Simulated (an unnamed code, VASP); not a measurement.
**W4S (S/W(110)) in two plane-wave programs**

One calculation is typed for both programs; each brings its own data sets. How far apart do they land? Of the first pair: The structure shown is the start of the unnamed-code relaxation below; VASP solves that cell, so the two are compared at the walk's first step.

Calculated with the unnamed code; plane waves, with VASP 6.6.1 beside it; PBE.

## (1) Starting point

The cell holds 5 atoms: 4 W and 1 S. Cell: a = 2.737 Å, b = 2.737 Å, c = 26.991 Å, α = 90.0°, β = 90.0°, γ = 70.5°. Vacuum lies along c.

## (2) the unnamed code: relaxation, PBE

The unnamed code runs on its default PAW (the set named soft_2) files.

The two programs are compared at the cell with which this relaxation starts, whose forces are those of its first step.

Contents of input.yaml:

```yaml
crystal:
  lattice:
    - [2.2344574285, -1.58, 0.0]
    - [2.2344574285, 1.58, 0.0]
    - [0.0, 0.0, 26.991204856]
  atoms:
    - { symbol: W, position: [0.0, 0.0, 0.3334419507] }
    - { symbol: W, position: [0.5, 0.5, 0.4162266001] }
    - { symbol: W, position: [0.0, 0.0, 0.5004145891] }
    - { symbol: W, position: [0.5, 0.5, 0.5816324855] }
    - { symbol: S, position: [0.84, 0.84, 0.6665580493] }
kpoints:
  mp_grid: { grid: [12, 12, 1] }
hamiltonian:
  xc: pbe
scf:
  occupations: { method: fermi_dirac, width: 0.1 }
  convergence: { dr2_threshold: 1.0e-08 }
efield:
  axis: 3
  dipole_correction: true
  ramp_position: 0.97
  ramp_width: 0.06
relax:
  f_tol: 0.02
  max_steps: 60
  constraints: [{ sites: [0, 1] }]
output:
  write_potential: true
  write_density: true
  volumetric_format: npy
```

Run with:

```bash
$ dft run input.yaml --threads 4 --pin off --max-ram 6144MiB --backend cpu --events-out ev --progress --plain --runs-dir out
```

Numbers of over 12 decimals in the logs are rounded to 6 here.

Output:

```text
Engine: dft, x86_64-unknown-linux-gnu
Pseudopotentials: kind: paw
Pseudopotential: W, paw, valence charge 14, recommended cutoff 420 eV (normal), W.paw
Pseudopotential: S, paw, valence charge 6, recommended cutoff 420 eV (normal), S.paw
Functional definition: PBE
  parameter kappa = 0.804
  parameter beta = 0.066725
  exchange = pbe_x(kappa = kappa, mu = beta*pi^2/3)
  correlation = pbe_c(beta = beta)
Crystal: 5 atoms, lattice volume = 190.582 Å³
Basis set: ecut = 420 eV, 3781 PW (Γ), exchange–correlation on 40×40×384 points (8 copies of the dense FFT grid, shifted against one another)
Bands: 38, of which v1, the nominal top of the filled ones, is band 31 counted from 1 (30 counted from 0)
Symmetry: 2 space group operations
Space group: Cm (ITA 8), of the structure as read, at distance tolerance 5.8e-5 Å
k-points: 43 of 144 (time reversal used)
Non-local potential: W, projectors of the file, l = 0: 3, l = 1: 2, l = 2: 2, l = 3: 1
Non-local potential: S, projectors of the file, l = 0: 2, l = 1: 2, l = 2: 2
PAW form: soft (Blöchl's): semilocal exchange-correlation on the pseudo side does not see the compensation charge
PAW one-centre angular grid: W, 590 points (default); XC on 64 Gauss nodes
PAW one-centre angular grid: S, 110 points (default); XC on 64 Gauss nodes
Initial density: superposition of atomic densities (neutral atoms: chi_scale 0, normalization atom), corrected by the library's trained network
Initial wavefunctions: pseudopotential atomic-orbital guess
Functional: x = pbe(κ = 0.804, μ = 0.219515), c = pbe(β = 0.066725)
SCF iter   1: F=—  HF=-42439.090048 eV  |F-HF|=—  |Δ(HF+E_count)|=         —  Δρ=6.67e-3  dr2=1.53e0  ethr=1.77e-3  p=0.008 e·Å  D=7.21e-3 V/Å  ΔV_dip=-0.19 eV  dr2_dipole=5.48e-1  V_vac-E_F(+/−)=4.89/5.08 eV  ⟨swp⟩=8.7  Hψ=8299  notcnv=0
efield: sawtooth ramp at fractional position 0.9700 (set: `efield.ramp_position`, or a place that a band, a saddle search or an elastic batch's reference lends), width 0.0600; the density the first Hamiltonian is built on has a dipole p = 0.008 e·Å; the dipole correction subtracts the counter field D = 7.21e-3 V/Å, which shifts the + side's vacuum level by -0.19 eV against the − side's; the planar-averaged density in the ramp window peaks in size at 1.2e-5 e/Å³
preconditioner: auto → LDOS  [metal: Δε(μ)=0.039 eV  Ē_g=5.594 eV  σ=0.100 eV  W_gap=0.10  n_scr=18 (ndim 8)  ℏωp=14.7 eV  f_vac=0.529  D(μ)=3.37/eV (n_scr^D=14)  β→1.0]
SCF iter   2: F=—  HF=-42439.057581 eV  |F-HF|=—  |Δ(HF+E_count)|=   3.25e-2  Δρ=2.65e-3  dr2=1.14e-1  ethr=1.77e-3  p=0.003 e·Å  D=2.52e-3 V/Å  ΔV_dip=-0.07 eV  dr2_dipole=5.94e-3  V_vac-E_F(+/−)=4.82/4.89 eV  ⟨swp⟩=1.5  Hψ=2017  notcnv=0
SCF iter   3: F=—  HF=-42439.052376 eV  |F-HF|=—  |Δ(HF+E_count)|=   5.20e-3  Δρ=5.11e-4  dr2=2.76e-3  ethr=1.84e-4  p=0.003 e·Å  D=3.04e-3 V/Å  ΔV_dip=-0.08 eV  dr2_dipole=5.88e-4  V_vac-E_F(+/−)=4.81/4.90 eV  ⟨swp⟩=1.6  Hψ=1760  notcnv=0
SCF iter   4: F=—  HF=-42439.052440 eV  |F-HF|=—  |Δ(HF+E_count)|=   6.38e-5  Δρ=1.46e-4  dr2=1.11e-4  ethr=4.45e-6  p=0.004 e·Å  D=3.38e-3 V/Å  ΔV_dip=-0.09 eV  dr2_dipole=1.51e-5  V_vac-E_F(+/−)=4.81/4.90 eV  ⟨swp⟩=2.3  Hψ=2337  notcnv=0
SCF iter   5: F=—  HF=-42439.052445 eV  |F-HF|=—  |Δ(HF+E_count)|=   5.53e-6  Δρ=5.01e-5  dr2=7.49e-6  ethr=1.78e-7  p=0.004 e·Å  D=3.37e-3 V/Å  ΔV_dip=-0.09 eV  dr2_dipole=2.59e-7  V_vac-E_F(+/−)=4.81/4.90 eV  ⟨swp⟩=2.9  Hψ=2875  notcnv=0
SCF iter   6: F=—  HF=-42439.052687 eV  |F-HF|=—  |Δ(HF+E_count)|=   2.42e-4  Δρ=1.82e-5  dr2=1.63e-6  ethr=1.21e-8  p=0.004 e·Å  D=3.47e-3 V/Å  ΔV_dip=-0.09 eV  dr2_dipole=7.26e-9  V_vac-E_F(+/−)=4.80/4.90 eV  ⟨swp⟩=2.8  Hψ=3089  notcnv=0
SCF iter   7: F=—  HF=-42439.052688 eV  |F-HF|=—  |Δ(HF+E_count)|=   3.36e-7  Δρ=5.43e-6  dr2=9.87e-8  ethr=2.63e-9  p=0.004 e·Å  D=3.48e-3 V/Å  ΔV_dip=-0.09 eV  dr2_dipole=1.75e-9  V_vac-E_F(+/−)=4.80/4.90 eV  ⟨swp⟩=2.3  Hψ=2584  notcnv=0
SCF iter   8: F=—  HF=-42439.052688 eV  |F-HF|=—  |Δ(HF+E_count)|=   1.03e-7  Δρ=1.86e-6  dr2=1.80e-8  ethr=1.61e-11  p=0.004 e·Å  D=3.49e-3 V/Å  ΔV_dip=-0.09 eV  dr2_dipole=2.83e-9  V_vac-E_F(+/−)=4.80/4.90 eV  ⟨swp⟩=12.3  Hψ=13694  notcnv=0
SCF iter   9: F=-42439.052688 eV  HF=-42439.052688 eV  |F-HF|=3.20e-9  |Δ(HF+E_count)|=   1.06e-8  Δρ=4.61e-7  dr2=5.51e-10  ethr=1.61e-11  p=0.004 e·Å  D=3.49e-3 V/Å  ΔV_dip=-0.09 eV  dr2_dipole=3.68e-11  V_vac-E_F(+/−)=4.80/4.90 eV  ⟨swp⟩=10.6  Hψ=11745  notcnv=0
SCF 1 converged in 9 iterations: F = -42439.052688 eV  dr2 = 5.51e-10
  greatest PAW one-centre occupation: 1.000 electrons in one spin orbital (limit 2), on the W atom at site 0 (counted from 0), in its partial waves of l = 0
relax step   1: F+E_penalty+E_count = -42439.05268777 eV  Δ(F+E_penalty+E_count) = +0.000e0 eV  max|allowed force component| = 1.833e0 eV/Å  Δτ_max = 0.0000 Å  (9 SCF iters, accepted)
[...]
relax step   5: F+E_penalty+E_count = -42440.03203970 eV  Δ(F+E_penalty+E_count) = -2.368e-2 eV  max|allowed force component| = 8.768e-2 eV/Å  Δτ_max = 0.1023 Å  (8 SCF iters, accepted)
[...]
relax step   6: F+E_penalty+E_count = -42440.03335095 eV  Δ(F+E_penalty+E_count) = -1.311e-3 eV  max|allowed force component| = 1.959e-2 eV/Å  Δτ_max = 0.0413 Å  (7 SCF iters, accepted)
NSCF: frozen V_eff on 43 k-points
the band table was solved once a step of the walk had ended and its energy, with any forces and stress, was formed, with the checks that follow a solve (7777 applications of the Hamiltonian). They found nothing against the state; the energy, forces and stress were not computed again (output.eigenvalues in the input reference)
WARN: The input density's exchange-correlation potential varies sharply where the density is thin. Do not read a vacuum level from v_tot or v_xc, or from such a field of the output density. On a cell that repeats whose density bears no net charge and no dipole along the vacuum's axis use v_es (v_loc + v_h of the components); under efield.dipole_correction with no amplitude use v_es + v_field, which holds any external [...]
SCF converged after 7 iterations
Free energy (F): -42440.033351 eV
Harris-Foulkes:  -42440.033351 eV  (|F-HF|=1.15e-8)
Internal energy: -42439.950941 eV  (E = F + TS)
E sigma→0 (E₀):  -42439.992146 eV
Entropy (-TS):   -0.082410 eV (-16.482 meV/atom)
Fermi energy:    5.548161 eV
Dipole field:    D = 0.007983 V/Å  (p = 0.008408 e·Å, saw-weighted, corrected)
Work function:   Φ+ = 4.6619 eV   Φ− = 4.8774 eV
Levels:          The Fermi level and band energies are counted from a zero that moves with the ramp; work functions are not
--- Per-component energies (eV) ---
  E_band       = -1289.642491
  E_kinetic    = 1910.496718
  E_local      = -90828.787382  (includes V_loc(G=0)·N_el)
  E_nonlocal   = 32.265163
  E_hartree    = 44572.158739
  E_xc         = -1165.149459
  E_vxc        = -1043.012459  (∫ρ·V_xc dr)
  E_paw        = -34850.613014  (= ΣΔE_a)
  E_vpaw       = -505.231416  (= ΣTr[D̂ρ^β])
  E_aug_tail   = -0.000238  (compensation charges beyond the density's cutoff)
  E_efield     = 0.000034  (sawtooth field / dipole correction)
  E_vefield    = 0.305736  (∫n·V_field dr)
  E_ewald      = 37889.678498
  E_smearing   = -0.082410  (= −TS)
  E_closure    = 0.000000  (closes the sum)
  Σ components = -42440.033351   (vs F -42440.033351, Δ=0.00e0)
--- Forces (eV/Å), atoms counted from 1 ---
  atom   1  W     -0.01514396     0.00000000     0.40233943
  atom   2  W     -0.01197700     0.00000000    -0.39911836
  atom   3  W      0.01958575     0.00000000    -0.00516415
  atom   4  W      0.01177900    -0.00000000     0.00284743
  atom   5  S     -0.00420440     0.00000000    -0.00090214
  max |Σ_I F_I| component: 3.94e-5 eV/Å
--- Band table (eV; the first three rows and the last of 43) ---
  k-point 0: bands = [... 27 lower, 4.1204, 4.2575, 4.5898, 5.2726, 5.5271, 5.7403, 7.2189, 7.2845, ... 3 higher]
  k-point 1: bands = [... 27 lower, 4.0066, 4.1788, 4.6224, 5.1179, 5.4045, 5.7428, 6.9257, 7.2584, ... 3 higher]
  k-point 2: bands = [... 27 lower, 3.7062, 3.8787, 4.5671, 4.8791, 5.3315, 6.0419, 6.8215, 7.1561, ... 3 higher]
  k-point 42: bands = [... 27 lower, 4.6404, 4.8280, 5.6018, 6.6871, 6.9253, 7.0639, 7.2828, 9.1109, ... 3 higher]
--- Relaxed structure (6 steps of the walk, 6 accepted, 0 SCFs on fresh bases) ---
  F+E_penalty+E_count = -42440.03335095 eV   max|allowed force component| = 1.959e-2 eV/Å
  atoms:
    - { symbol: W, position: [0.0, 0.0, 0.333442] }
    - { symbol: W, position: [0.5, 0.5, 0.416227] }
    - { symbol: W, position: [0.00359195, 0.00359195, 0.500444] }
    - { symbol: W, position: [0.518224, 0.518224, 0.585147] }
    - { symbol: S, position: [0.875164, 0.875164, 0.647971] }
```

Wall time 12 s (4 threads of AMD EPYC 9R45 (Zen 5), shared host); peak memory 0.66 GiB.

In the SCF lines HF is the Harris–Foulkes energy and dr2 the Hartree energy of the density residual, in eV; the loop may stop once dr2 is under the threshold and the program's other checks hold. Hψ counts applications of the Hamiltonian.

## (3) VASP: single point, PBE, start cell, pair 1

The same cell, functional, mesh and smearing now go to VASP, with its own data sets.

Lines of VASP's logs that name or quote its potential files are left out.

Contents of INCAR:

```
SYSTEM = W4S
PREC = Accurate
ENCUT = 520
EDIFF = 1E-06
NELM = 120
ISMEAR = -1
SIGMA = 0.1
LREAL = .FALSE.
ALGO = Normal
GGA = PE
NBANDS = 21
LASPH = .TRUE.
LORBIT = 11
LWAVE = .FALSE.
LCHARG = .FALSE.
ISIF = 2
LDIPOL = .TRUE.
IDIPOL = 3
DIPOL = 0.5 0.5 0.5
LVHAR = .TRUE.
GGA_COMPAT = .FALSE.
NELMDL = -8
KPAR = 4
```

Contents of POSCAR:

```
W4S
1.0
    2.2344574285     -1.5800000000      0.0000000000
    2.2344574285      1.5800000000      0.0000000000
    0.0000000000      0.0000000000     26.9912048560
W S
4 1
Direct
    0.0000000000      0.0000000000      0.3334419507
    0.4999999041      0.4999999041      0.4162265842
    0.0000000000      0.0000000000      0.5004146007
    0.4999999041      0.4999999041      0.5816325015
    0.8399998926      0.8399998926      0.6665580546
```

Contents of KPOINTS:

```
Automatic mesh
0
Gamma
12 12 1
0 0 0
```

PAW data sets: W and S (PBE family, release 64).

Run with:

```bash
$ mpirun -np 4 vasp_std
```

Output:

```text
[banner, memory and clock lines left out]
running    4 mpi-ranks, on    1 nodes
 distrk:  each k-point on    1 cores,    4 groups
 distr:  one band on    1 cores,    1 groups

 POSCAR found type information on POSCAR W S
 POSCAR found :  2 types and       5 ions
 LDA part: xc-table for (Slater+PW92), standard interpolation
 POSCAR, INCAR and KPOINTS ok, starting setup
 FFT: planning ... GRIDC
 FFT: planning ... GRID_SOFT
 FFT: planning ... GRID
 WAVECAR not read
 entering main loop
       N       E                     dE             d eps       ncg     rms          rms(c)
DAV:   1     0.164139606504E+03    0.16414E+03   -0.11491E+04  1814   0.114E+03
DAV:   2    -0.392577915229E+02   -0.20340E+03   -0.19358E+03  2671   0.255E+02
DAV:   3    -0.560007451207E+02   -0.16743E+02   -0.15965E+02  2240   0.702E+01
DAV:   4    -0.569341050188E+02   -0.93336E+00   -0.89523E+00  2919   0.150E+01
DAV:   5    -0.569715076259E+02   -0.37403E-01   -0.36599E-01  2789   0.259E+00
DAV:   6    -0.569732313436E+02   -0.17237E-02   -0.16678E-02  2980   0.404E-01
DAV:   7    -0.569734598144E+02   -0.22847E-03   -0.22419E-03  2850   0.648E-02
DAV:   8    -0.569735002052E+02   -0.40391E-04   -0.40171E-04  2700   0.123E-02    0.387E+01
DAV:   9    -0.568988419541E+02    0.74658E-01   -0.16170E+01  2991   0.208E+01    0.213E+01
DAV:  10    -0.317146071492E+03   -0.26025E+03   -0.24326E+03  3557   0.170E+02    0.668E+01
DAV:  11    -0.850705165894E+02    0.23208E+03   -0.65864E+02  2847   0.109E+02    0.474E+01
DAV:  12    -0.559205138876E+02    0.29150E+02   -0.12542E+02  2672   0.491E+01    0.245E+01
DAV:  13    -0.561173148753E+02   -0.19680E+00   -0.87998E+01  2812   0.321E+01    0.105E+01
DAV:  14    -0.545270495634E+02    0.15903E+01   -0.25979E+01  2850   0.254E+01    0.625E+00
[...]
DAV:  36    -0.538755317174E+02   -0.12290E-04   -0.75851E-06  2587   0.139E-02    0.166E-02
DAV:  37    -0.538755399710E+02   -0.82536E-05   -0.32439E-06  1987   0.922E-03    0.244E-02
DAV:  38    -0.538755467317E+02   -0.67607E-05   -0.11976E-06  1475   0.621E-03    0.166E-02
DAV:  39    -0.538755483330E+02   -0.16013E-05   -0.37843E-07  1276   0.378E-03    0.986E-03
DAV:  40    -0.538755495064E+02   -0.11734E-05   -0.22793E-07  1218   0.263E-03    0.737E-03
DAV:  41    -0.538755524617E+02   -0.29553E-05   -0.64059E-07  1381   0.436E-03    0.271E-03
DAV:  42    -0.538755537827E+02   -0.13210E-05   -0.28000E-07  1208   0.305E-03    0.447E-03
DAV:  43    -0.538755538519E+02   -0.69223E-07   -0.94384E-08  1138   0.200E-03
   1 F= -.53875554E+02 E0= -.53817558E+02  d E =-.115991E+00
```

OUTCAR, selected parts (step 3):

```text
ion  position               nearest neighbor table
   1  0.000  0.000  0.333-   2 2.74   2 2.74   2 3.16   2 3.16
   2  0.500  0.500  0.416-   1 2.74   1 2.74   3 2.77   3 2.77   1 3.16   1 3.16   3 3.19   3 3.19

  LATTYP: Found a base centered orthorhombic cell.
 ALAT       =     3.1600000000
 B/A-ratio  =     1.4142135623
 C/A-ratio  =     8.5415205241

 Subroutine GETGRP returns: Found  2 space group operations
 (whereof  2 operations were pure point group operations)

The static configuration has the point symmetry C_1h.

 Found     43 irreducible k-points:

   k-points           NKPTS =     43   k-points in BZ     NKDIM =     43   number of bands    NBANDS=     21

   dimension x,y,z NGX =    20 NGY =   20 NGZ =  210
   dimension x,y,z NGXF=    40 NGYF=   40 NGZF=  420

   ENCUT  =  520.0 eV  38.22 Ry    6.18 a.u.   5.09  5.09 50.19*2*pi/ulx,y,z

   NELECT =      30.0000    total number of electrons

 k-points in reciprocal lattice and weights: Automatic mesh
   0.00000000  0.00000000  0.00000000       0.007
   0.08333333  0.00000000  0.00000000       0.028
   0.16666667  0.00000000  0.00000000       0.028
   0.25000000 -0.00000000  0.00000000       0.028
   0.33333333  0.00000000  0.00000000       0.028
   0.41666667  0.00000000  0.00000000       0.028
   0.50000000 -0.00000000  0.00000000       0.014
   0.08333333  0.08333333  0.00000000       0.014
   0.16666667  0.08333333  0.00000000       0.028
[...]
-0.41666667  0.41666667  0.00000000       0.014
   0.50000000  0.50000000  0.00000000       0.007

 dipolmoment           0.000000      0.000000     -0.004624 electrons x Angstroem

 average (electrostatic) potential at core
       1 -45.1901       2 -45.3025       3 -45.2126       4 -45.5122       5 -92.0643

 E-fermi :   0.4748

 k-point     1 :       0.0000    0.0000    0.0000
  band No.  band energies     occupation
    ...
     10      -1.1138      2.00000
     11      -1.0146      2.00000
     12      -0.9156      2.00000
     13      -0.6406      1.99997
     14      -0.2608      1.99872
     15       0.6529      0.28831
     16       1.0268      0.00798
     17       1.8251      0.00000
     18       1.9890      0.00000
     19       2.2905      0.00000
    ...

 k-point     2 :       0.0833    0.0000    0.0000
  band No.  band energies     occupation
    ...
     11      -1.1439      2.00000
     12      -1.0022      2.00000
     13      -0.6786      1.99998
     14      -0.2197      1.99808
     15       0.3168      1.65846
     16       1.0161      0.00888
     17       1.5200      0.00006
     18       1.7993      0.00000
     19       2.0224      0.00000
     20       2.2163      0.00000
    ...

 k-point     3 :       0.1667    0.0000    0.0000
  band No.  band energies     occupation
    ...
     12      -1.2465      2.00000
     13      -0.9663      2.00000
     14      -0.5171      1.99990
     15       0.1684      1.91073
     16       0.5263      0.74792
     17       1.3876      0.00022
     18       1.7072      0.00001
     19       1.8944      0.00000
     20       2.1009      0.00000
     21       2.3544      0.00000

  Total       -1.3558177     -2.6720534     -5.3845782      0.0000000      0.0000000     -0.3480618
  in kB      -11.3980470    -22.4633375    -45.2669082      0.0000000      0.0000000     -2.9260757
  external PRESSURE =     -26.3760976 kB  Pullay stress =       0.0000000 kB

  energy-cutoff  :      520.00
  volume of cell :      190.58
      direct lattice vectors                 reciprocal lattice vectors
     2.234457428 -1.580000000  0.000000000     0.223767969 -0.316455696  0.000000000
     2.234457428  1.580000000  0.000000000     0.223767969  0.316455696  0.000000000
     0.000000000  0.000000000 26.991204856     0.000000000  0.000000000  0.037049106

 POSITION                                       TOTAL-FORCE (eV/Angst)
 -----------------------------------------------------------------------------------
      0.00000      0.00000      9.00000        -0.028685      0.000000      0.497873
      2.23446      0.00000     11.23446        -0.006403      0.000000     -0.329245
      0.00000      0.00000     13.50679        -0.097311      0.000000     -0.165968
      2.23446      0.00000     15.69896         0.473761      0.000000      1.673214
      3.75389      0.00000     17.99121        -0.341362      0.000000     -1.675874
 -----------------------------------------------------------------------------------
    total drift:                                0.000333      0.000000     -0.000256

  FREE ENERGIE OF THE ION-ELECTRON SYSTEM (eV)
  ---------------------------------------------------
  free  energy   TOTEN  =       -53.8755538519 eV

  energy  without entropy=      -53.7595627735  energy(sigma->0) =      -53.81755831

 vacuum level on the upper side and lower side of the slab         5.269         5.387

 total charge
# of ion       s       p       d       tot
------------------------------------------
    1        0.676   0.533   4.037   5.246
    2        0.674   0.700   4.158   5.532
    3        0.677   0.713   4.191   5.581
    4        0.636   0.593   4.132   5.361
    5        1.410   2.129   0.000   3.539
--------------------------------------------------
tot          4.074   4.668  16.518  25.259

[... 3 further parts left out ...]
```

## (4) Comparison

Known differences besides the potentials themselves: the data sets hold 62 valence electrons in the unnamed code (on its default PAW (the set named soft_2) files) and 30 in VASP; the cutoff is 420 eV in the unnamed code and 520 eV in VASP. Total energies have different zeros and are not compared.

Forces (eV/Å; atoms numbered as in POSCAR):

```
atom        unnamed x, y, z           VASP x, y, z
  W1   -0.029, 0.000, 0.319   -0.029, 0.000, 0.498
  W2  -0.006, 0.000, -0.281  -0.006, 0.000, -0.329
  W3  -0.098, 0.000, -0.235  -0.097, 0.000, -0.166
  W4    0.470, 0.000, 1.833    0.474, 0.000, 1.673
  S5  -0.336, 0.000, -1.636  -0.341, 0.000, -1.676
```

The forces differ by 66 meV/Å r.m.s., which is 10.2 % of the r.m.s. force of 0.650 eV/Å (both taken over all components). Where the cell holds vacuum, a pressure given here is an average over it and none of the material.

## (5) Further runs

Further runs change the set-up of one program: the unnamed code's method, potentials or start, or VASP's data sets, cutoff or form of LDA. The table gives that difference for each run.

```csv
run,r.m.s. force difference (meV/Å)
as above,66
VASP with the data sets W_sv and S and a cutoff of 400 eV,9.9
```

## (6) the unnamed code: relaxation, PBE

This run makes the geometry at which the two programs are then compared.

The structure compared here is the end of the unnamed-code relaxation.

This is the run of step 2 again, met here at its other cell.

(Part 1 of 2 ends here.)

[Lines on the potential files, build, host, timing and source positions are cut from VASP's logs without a mark.]

[Logs are printed without paths, hosts, clocks, repeated set-up lines and the standing remarks that a program may print on its own settings, such as how far it seeks lower states.]

[Hosts, paths, dates, database ids (printed as entryN), source tags and the programs' standing remarks are cut or masked in the printed files.]

[VASP runs that did not converge can be left out without a line of their own.]
